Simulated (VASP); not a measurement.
All values below come from PBE GGA with D3 dispersion (Becke-Johnson damping), VASP's PBE PAW potentials (set 64) (plane waves; VASP).

VASP input:

### POSCAR
```
PbI2
1
    2.2854234865    -3.9584697554    -0.0000000000
    2.2854234865     3.9584697554    -0.0000000000
    0.0000000000    -0.0000000000     6.9999163211
Pb I
1 2
Direct
  0.0000000000   1.0000000000   0.0000000000
  0.3333330000   0.6666670000   0.2685819769
  0.6666670000   0.3333330000   0.7314180231
```

INCAR:
```
SYSTEM = PbI2
PREC = Accurate; ENCUT = 520; LREAL = .False.
LASPH = .True.
EDIFF = 1E-6; NELM = 100; ALGO = Normal
LMAXMIX = 4
ISMEAR = 0; SIGMA = 0.05
GGA = PE; IVDW = 12
IBRION = 2; NSW = 60; ISIF = 3
EDIFFG = -0.02
LWAVE = .False.; LCHARG = .False.
```

KPOINTS:
```
K-points
0
G
 5 5 3
0 0 0
```

POTCAR, in this order: Pb_d I (PBE.64 set). Program: vasp_std.

The run wrote:

File OSZICAR:
```
       N       E                     dE             d eps       ncg     rms          rms(c)
DAV:   1     0.229238910003E+03    0.22924E+03   -0.11845E+04   432   0.137E+03
DAV:   2     0.115275004064E+02   -0.21771E+03   -0.21164E+03   488   0.324E+02
DAV:   3    -0.803876451099E+01   -0.19566E+02   -0.19373E+02   568   0.105E+02
DAV:   4    -0.874036438125E+01   -0.70160E+00   -0.70040E+00   552   0.239E+01
DAV:   5    -0.875545287685E+01   -0.15088E-01   -0.15085E-01   544   0.290E+00    0.353E+00
DAV:   6    -0.856756079730E+01    0.18789E+00   -0.48873E-01   520   0.496E+00    0.239E+00
DAV:   7    -0.856384043129E+01    0.37204E-02   -0.18675E-01   518   0.226E+00    0.112E+00
DAV:   8    -0.856631776633E+01   -0.24773E-02   -0.24516E-02   446   0.150E+00    0.226E-01
DAV:   9    -0.856636678356E+01   -0.49017E-04   -0.33108E-03   464   0.480E-01    0.102E-01
DAV:  10    -0.856651370516E+01   -0.14692E-03   -0.43173E-04   448   0.170E-01    0.316E-02
DAV:  11    -0.856653368664E+01   -0.19981E-04   -0.52530E-05   522   0.449E-02    0.140E-02
DAV:  12    -0.856653469928E+01   -0.10126E-05   -0.11495E-05   474   0.205E-02    0.374E-03
DAV:  13    -0.856653475864E+01   -0.59360E-07   -0.83686E-07   338   0.616E-03
   1 F= -.94673956E+01 E0= -.94673956E+01  d E =-.946740E+01
       N       E                     dE             d eps       ncg     rms          rms(c)
DAV:   1    -0.856553208416E+01    0.10026E-02   -0.41239E-02   546   0.277E+00    0.189E-01
DAV:   2    -0.856447480471E+01    0.10573E-02   -0.21924E-03   556   0.667E-01    0.722E-02
DAV:   3    -0.856426713283E+01    0.20767E-03   -0.86477E-04   554   0.378E-01    0.317E-02
DAV:   4    -0.856426930860E+01   -0.21758E-05   -0.15499E-05   440   0.351E-02    0.261E-02
DAV:   5    -0.856427068823E+01   -0.13796E-05   -0.64617E-06   460   0.231E-02    0.831E-03
DAV:   6    -0.856427156444E+01   -0.87620E-06   -0.90971E-07   228   0.107E-02
   2 F= -.94675457E+01 E0= -.94675457E+01  d E =-.150080E-03
       N       E                     dE             d eps       ncg     rms          rms(c)
DAV:   1    -0.856348916592E+01    0.78152E-03   -0.86249E-02   548   0.400E+00    0.274E-01
DAV:   2    -0.856127747070E+01    0.22117E-02   -0.45880E-03   556   0.967E-01    0.104E-01
DAV:   3    -0.856084141102E+01    0.43606E-03   -0.18108E-03   554   0.548E-01    0.461E-02
DAV:   4    -0.856084493906E+01   -0.35280E-05   -0.32385E-05   440   0.507E-02    0.380E-02
DAV:   5    -0.856084650496E+01   -0.15659E-05   -0.13502E-05   558   0.332E-02    0.127E-02
DAV:   6    -0.856084780012E+01   -0.12952E-05   -0.19920E-06   320   0.153E-02    0.174E-03
DAV:   7    -0.856084787517E+01   -0.75047E-07   -0.27978E-07   222   0.473E-03
   3 F= -.94676242E+01 E0= -.94676242E+01  d E =-.228634E-03
       N       E                     dE             d eps       ncg     rms          rms(c)
DAV:   1    -0.856048675149E+01    0.36105E-03   -0.46686E-03   444   0.664E-01    0.367E-02
DAV:   2    -0.856045865413E+01    0.28097E-04   -0.22294E-04   464   0.156E-01    0.153E-02
DAV:   3    -0.856045030241E+01    0.83517E-05   -0.30477E-05   532   0.718E-02    0.625E-03
DAV:   4    -0.856045048061E+01   -0.17820E-06   -0.86702E-07   222   0.957E-03
   4 F= -.94677147E+01 E0= -.94677147E+01  d E =-.904711E-04
       N       E                     dE             d eps       ncg     rms          rms(c)
DAV:   1    -0.855952123198E+01    0.92907E-03   -0.41787E-02   442   0.198E+00    0.110E-01
DAV:   2    -0.855927534344E+01    0.24589E-03   -0.20110E-03   466   0.468E-01    0.455E-02
DAV:   3    -0.855919901213E+01    0.76331E-04   -0.27431E-04   532   0.216E-01    0.190E-02
DAV:   4    -0.855919843670E+01    0.57543E-06   -0.10373E-05   586   0.285E-02    0.138E-02
DAV:   5    -0.855919935374E+01   -0.91703E-06   -0.24868E-06   410   0.168E-02
   5 F= -.94679290E+01 E0= -.94679290E+01  d E =-.304762E-03
       N       E                     dE             d eps       ncg     rms          rms(c)
DAV:   1    -0.855770570878E+01    0.14927E-02   -0.16784E-01   442   0.396E+00    0.222E-01
DAV:   2    -0.855672847398E+01    0.97723E-03   -0.81091E-03   464   0.937E-01    0.912E-02
DAV:   3    -0.855642170846E+01    0.30677E-03   -0.10946E-03   532   0.432E-01    0.380E-02
DAV:   4    -0.855641690927E+01    0.47992E-05   -0.41594E-05   582   0.570E-02    0.274E-02
DAV:   5    -0.855641777545E+01   -0.86617E-06   -0.99920E-06   542   0.333E-02
   6 F= -.94680879E+01 E0= -.94680879E+01  d E =-.463650E-03
```

**OUTCAR**
```
------------------------ aborting loop because EDIFF is reached ----------------------------------------
 Edisp (eV)   -0.91167
  FORCE on cell =-STRESS in cart. coord.  units (eV):
  Direction    XX          YY          ZZ          XY          YZ          ZX
  --------------------------------------------------------------------------------------
  Total       0.01636     0.01636    -0.02761     0.00000    -0.00000    -0.00000
  in kB       0.20918     0.20918    -0.35299     0.00000    -0.00000    -0.00000
  external pressure =        0.02 kB  Pullay stress =        0.00 kB
  volume of cell :      125.33
      direct lattice vectors                 reciprocal lattice vectors
     2.275698745 -3.941626007  0.000000000     0.219712737 -0.126851203 -0.000000000
     2.275698745  3.941626007 -0.000000000     0.219712737  0.126851203 -0.000000000
     0.000000000 -0.000000000  6.985923095    -0.000000000  0.000000000  0.143145006
  FREE ENERGIE OF THE ION-ELECTRON SYSTEM (eV)
  ---------------------------------------------------
  free  energy   TOTEN  =        -9.4680878567 eV

  energy  without entropy=       -9.4680878567  energy(sigma->0) =       -9.46808786

 reached required accuracy - stopping structural energy minimisation
```
(Selected blocks of OUTCAR.)

### CONTCAR
```
PbI2
   1.00000000000000
     2.2756987451442821   -3.9416260072370539    0.0000000000000000
     2.2756987451442821    3.9416260072370539   -0.0000000000000000
     0.0000000000000000   -0.0000000000000000    6.9859230950343667
  Pb              I
     1     2
Direct
     1.0000000000000000    0.0000000000000000    0.0000000000000000
     0.3333330000000032    0.6666669999999968    0.2710688217144139
     0.6666669999999968    0.3333330000000032    0.7289311782855861
```

The compound is PbI2 in the 1T layered structure. This run relaxes it. Symmetry was kept, so distortions that lower it aren't found. The start is the result of an earlier pass.
